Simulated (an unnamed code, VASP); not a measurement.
# MoS2 in two plane-wave programs, part 2 of 2

Wanted: the spread between two codes on one cell, functional and k mesh. Of the first pair: The structure shown is the start of the unnamed-code relaxation below; VASP solves that cell, so the two are compared at the walk's first step.

VASP 6.6.1 and the unnamed code.

So far: Set-up; the unnamed code: relaxation, PBE with D3(BJ); VASP: single point, PBE with D3(BJ), start cell, pair 1.

## (3) VASP: single point, PBE with D3(BJ), start cell, pair 1 (continued)

Level of this step: PBE with D3(BJ), no spin polarisation; plane waves and PAW (S, Mo_sv) (VASP).

Numbers of over 12 decimals in the logs are rounded to 6 here.

Parts of OUTCAR (step 3):

```text
ion  position               nearest neighbor table
   1  0.333  0.667  0.000-   5 2.43   5 2.43   5 2.43
   2  0.333  0.667  0.253-   5 2.43   5 2.43   5 2.43
   3  0.000  0.000  0.500-   6 2.43   6 2.43   6 2.43
   4  0.000  0.000  0.753-   6 2.43   6 2.43   6 2.43
   5  0.000  0.000  0.126-   2 2.43   1 2.43   2 2.43   2 2.43   1 2.43   1 2.43
   6  0.333  0.667  0.626-   4 2.43   3 2.43   4 2.43   4 2.43   3 2.43   3 2.43

  LATTYP: Found a hexagonal cell.
 ALAT       =     3.2350000000
 C/A-ratio  =     3.8176197836

 Subroutine GETGRP returns: Found 24 space group operations
 (whereof  6 operations were pure point group operations)

The static configuration has the point symmetry C_3v.
 The point group associated with its full space group is D_6h.

 Found     20 irreducible k-points:

   k-points           NKPTS =     20   k-points in BZ     NKDIM =     20   number of bands    NBANDS=     32

   dimension x,y,z NGX =    24 NGY =   24 NGZ =   84
   dimension x,y,z NGXF=    48 NGYF=   48 NGZF=  168

   ENCUT  =  400.0 eV  29.40 Ry    5.42 a.u.   5.28  5.28 20.14*2*pi/ulx,y,z

   NELECT =      52.0000    total number of electrons

 k-points in reciprocal lattice and weights: Automatic mesh
   0.00000000  0.00000000  0.00000000       0.008
   0.12500000  0.00000000  0.00000000       0.047
   0.25000000  0.00000000  0.00000000       0.047
   0.37500000 -0.00000000  0.00000000       0.047
   0.50000000  0.00000000  0.00000000       0.023
   0.12500000  0.12500000  0.00000000       0.047
   0.25000000  0.12500000  0.00000000       0.094
   0.37500000  0.12500000  0.00000000       0.094
   0.25000000  0.25000000  0.00000000       0.047
[...]
0.25000000  0.25000000  0.50000000       0.047
   0.37500000  0.25000000  0.50000000       0.047

 average (electrostatic) potential at core
       1 -84.9691       2 -84.9691       3 -84.9691       4 -84.9691       5 -75.3738
       6 -75.3738

 E-fermi :   7.5028

 k-point     1 :       0.0000    0.0000    0.0000
  band No.  band energies     occupation
    ...
     22       4.7761      2.00000
     23       4.7761      2.00000
     24       5.9077      2.00000
     25       6.0400      2.00000
     26       7.0309      2.00000
     27       8.9142      0.00000
     28       8.9142      0.00000
     29       8.9409      0.00000
     30       8.9410      0.00000
     31       9.0918      0.00000
    ...

 k-point     2 :       0.1250    0.0000    0.0000
  band No.  band energies     occupation
    ...
     22       4.4621      2.00000
     23       4.9521      2.00000
     24       5.9670      2.00000
     25       6.0094      2.00000
     26       6.5596      2.00000
     27       8.6795      0.00000
     28       8.7203      0.00000
     29       8.8496      0.00000
     30       8.8805      0.00000
     31       9.0105      0.00000
    ...

 k-point     3 :       0.2500    0.0000    0.0000
  band No.  band energies     occupation
    ...
     22       4.4866      2.00000
     23       4.7558      2.00000
     24       5.4311      2.00000
     25       5.5901      2.00000
     26       5.7067      2.00000
     27       8.1984      0.00000
     28       8.4531      0.00000
     29       8.6533      0.00000
     30       8.9114      0.00000
     31       8.9741      0.00000
    ...

 Edisp (eV)   -2.42971

  Total      -5.77946    -5.77946    -3.20952     0.00000     0.00000     0.00000
  in kB     -82.72789   -82.72788   -45.94140     0.00000     0.00000     0.00000
  external pressure =      -70.47 kB  Pullay stress =        0.00 kB

  energy-cutoff  :      400.00
  volume of cell :      111.93
      direct lattice vectors                 reciprocal lattice vectors
     3.235000000  0.000000000  0.000000000     0.309119011  0.178469956  0.000000000
    -1.617500000  2.801592000  0.000000000     0.000000000  0.356939911  0.000000000
     0.000000000  0.000000000 12.350000000     0.000000000  0.000000000  0.080971660

 POSITION                                       TOTAL-FORCE (eV/Angst)
 -----------------------------------------------------------------------------------
     -0.00000      1.86773      0.00000         0.000000      0.000000      0.348250
     -0.00000      1.86773      3.12000         0.000000      0.000000     -0.348250
      0.00000      0.00000      6.17500        -0.000000     -0.000000      0.348250
      0.00000      0.00000      9.29500        -0.000000     -0.000000     -0.348250
      0.00000      0.00000      1.56000        -0.000000     -0.000000      0.000000
     -0.00000      1.86773      7.73500         0.000000      0.000000      0.000000
 -----------------------------------------------------------------------------------
    total drift:                                0.000001     -0.000000     -0.000023

  FREE ENERGIE OF THE ION-ELECTRON SYSTEM (eV)
  ---------------------------------------------------
  free  energy   TOTEN  =       -46.0067150709 eV

  energy  without entropy=      -46.0067150709  energy(sigma->0) =      -46.00671507

 total charge
# of ion       s       p       d       tot
------------------------------------------
    1        1.364   2.323   0.000   3.687
    2        1.364   2.323   0.000   3.687
    3        1.364   2.323   0.000   3.687
    4        1.364   2.323   0.000   3.687
    5        2.281   6.203   3.884  12.367
    6        2.281   6.203   3.884  12.367
--------------------------------------------------
tot         10.017  21.695   7.768  39.480

[... 3 further parts left out ...]
```

The run ends at a pressure of -7.05 GPa, with forces up to 0.35 eV/Å.

## (4) Differences

Known differences besides the potentials themselves: fixed occupations in the unnamed code, narrow Gaussian smearing in VASP; the cutoff is 420 eV in the unnamed code and 400 eV in VASP. Total energies have different zeros and are not compared.

Forces (eV/Å; atoms numbered as in POSCAR):

```tsv
atom	unnamed code x, y, z	VASP x, y, z
S1	0.000, 0.000, 0.341	0.000, 0.000, 0.348
S2	0.000, 0.000, -0.341	0.000, 0.000, -0.348
S3	0.000, 0.000, 0.341	0.000, 0.000, 0.348
S4	0.000, 0.000, -0.341	0.000, 0.000, -0.348
Mo5	0.000, 0.000, 0.000	0.000, 0.000, 0.000
Mo6	0.000, 0.000, 0.000	0.000, 0.000, 0.000
```

The forces differ by 3.3 meV/Å r.m.s., which is 2.0 % of the r.m.s. force of 0.164 eV/Å (both taken over all components).

## (5) the unnamed code: relaxation, PBE with D3(BJ)

This run makes the geometry at which the two programs are then compared. The cell compared in this pair holds 108.69 Å³, against 111.93 Å³ for the pair before.

The structure compared here is the end of the unnamed-code relaxation.

This is the run of step 2 again, met here at its other cell.

## (6) VASP: single point, PBE with D3(BJ), cell relaxed in part, pair 2

The same cell, functional and mesh now go to VASP, with its own data sets.

Contents of INCAR:

```
SYSTEM = MoS2
PREC = Accurate
ENCUT = 500
EDIFF = 1E-06
NELM = 120
ISMEAR = 0
SIGMA = 0.01
LREAL = .FALSE.
ALGO = Normal
GGA = PE
IVDW = 12
NBANDS = 32
LASPH = .TRUE.
LORBIT = 11
LWAVE = .FALSE.
LCHARG = .FALSE.
ISIF = 2
GGA_COMPAT = .FALSE.
EFERMI = MIDGAP
KPAR = 2
```

Contents of POSCAR:

```
MoS2
1.0
    3.2350000000      0.0000000000      0.0000000000
   -1.6175000000      2.8015921812      0.0000000000
    0.0000000000      0.0000000000     11.9920315533
S Mo
4 2
Direct
    0.3333333333      0.6666666667      0.9980702502
    0.3333333333      0.6666666667      0.2545613288
    0.0000000000      0.0000000000      0.4980702502
    0.0000000000      0.0000000000      0.7545613288
    0.0000000000      0.0000000000      0.1263157895
    0.3333333333      0.6666666667      0.6263157895
```

Contents of KPOINTS:

```
Automatic mesh
0
Gamma
8 8 2
0 0 0
```

The projector-augmented-wave data sets are S and Mo_sv (PBE family, release 64).

On the command line:

```
> mpirun -np 2 vasp_std
```

Output:

```text
[... set-up lines as in an earlier step ...]
 entering main loop
       N       E                     dE             d eps       ncg     rms          rms(c)
DAV:   1     0.444078034097E+03    0.44408E+03   -0.28951E+04  1432   0.149E+03
DAV:   2    -0.217785917306E+02   -0.46586E+03   -0.45342E+03  1576   0.386E+02
DAV:   3    -0.461025594341E+02   -0.24324E+02   -0.24135E+02  1616   0.781E+01
DAV:   4    -0.466452615835E+02   -0.54270E+00   -0.54070E+00  1616   0.116E+01
[...]
DAV:  13    -0.435358685296E+02   -0.79589E-05   -0.14345E-04  1704   0.624E-02    0.988E-03
DAV:  14    -0.435358716033E+02   -0.30737E-05   -0.10891E-05  1424   0.177E-02    0.118E-02
DAV:  15    -0.435358720381E+02   -0.43479E-06   -0.18479E-06  1344   0.749E-03
   1 F= -.46040556E+02 E0= -.46040556E+02  d E =0.000000E+00
```

From OUTCAR (step 6):

```text
 Edisp (eV)   -2.50468

  Total      -4.80222    -4.80222    -0.12013     0.00000     0.00000     0.00000
  in kB     -70.79149   -70.79149    -1.77084     0.00000     0.00000     0.00000
  external pressure =      -47.78 kB  Pullay stress =        0.00 kB

 POSITION                                       TOTAL-FORCE (eV/Angst)
 -----------------------------------------------------------------------------------
     -0.00000      1.86773     11.96889         0.000000      0.000000      0.009059
     -0.00000      1.86773      3.05271         0.000000     -0.000000     -0.009059
      0.00000      0.00000      5.97287        -0.000000      0.000000      0.009059
      0.00000      0.00000      9.04872        -0.000000      0.000000     -0.009059
      0.00000      0.00000      1.51478        -0.000000      0.000000     -0.000000
     -0.00000      1.86773      7.51080         0.000000     -0.000000     -0.000000
 -----------------------------------------------------------------------------------
    total drift:                                0.000000     -0.000001     -0.000013

  FREE ENERGIE OF THE ION-ELECTRON SYSTEM (eV)
  ---------------------------------------------------
  free  energy   TOTEN  =       -46.0405556451 eV

  energy  without entropy=      -46.0405556451  energy(sigma->0) =      -46.04055565

[... 1 part as in an earlier step ...]

[... 2 further parts left out ...]
[key lines of the parts left out:]
E-fermi :   7.9235
```

The run ends at a pressure of -4.78 GPa, with forces up to 0.0091 eV/Å.

## (7) Differences

What differs besides the data sets and the points named for the pairs above, as far as they apply: the cutoff is 420 eV in the unnamed code and 500 eV in VASP; the unnamed code's pressure holds a Pulay correction, VASP's none. Total energies have different zeros and are not compared.

Both answers:

```tsv
quantity	unnamed code	VASP	difference
pressure (GPa)	-4.65	-4.78	+0.13
gap on the k mesh (eV)	0.722	0.741	-0.019
```

The largest component of a force difference here is 12 meV/Å. A gap on the mesh is an upper bound, since the band edges may lie between its points.

## (8) Summary of results

```yaml
r_m_s_force_difference_single_point_pbe_with_d3_bj_start_cell_pair_1: 3.3 meV/Å
difference_in_gap_on_the_k_mesh_single_point_pbe_with_d3_bj_cell_relaxed_in_part_pair_2: -0.019 eV
```

What this shows: The r.m.s. force difference is 3.3 meV/Å (single point, PBE with D3(BJ), start cell, pair 1), within the 12 meV/Å picked in this series as the mark of a large difference. Such differences can come from data sets, numerical settings and the points named under the comparisons, not from the functional's error against experiment.

[Lines on the potential files, build, host, timing and source positions are cut from VASP's logs without a mark.]

[Logs are printed without paths, hosts, clocks, repeated set-up lines and the standing remarks that a program may print on its own settings, such as how far it seeks lower states.]

[Hosts, paths, dates, database ids (printed as entryN), source tags and the programs' standing remarks are cut or masked in the printed files.]

[VASP runs that did not converge can be left out without a line of their own.]
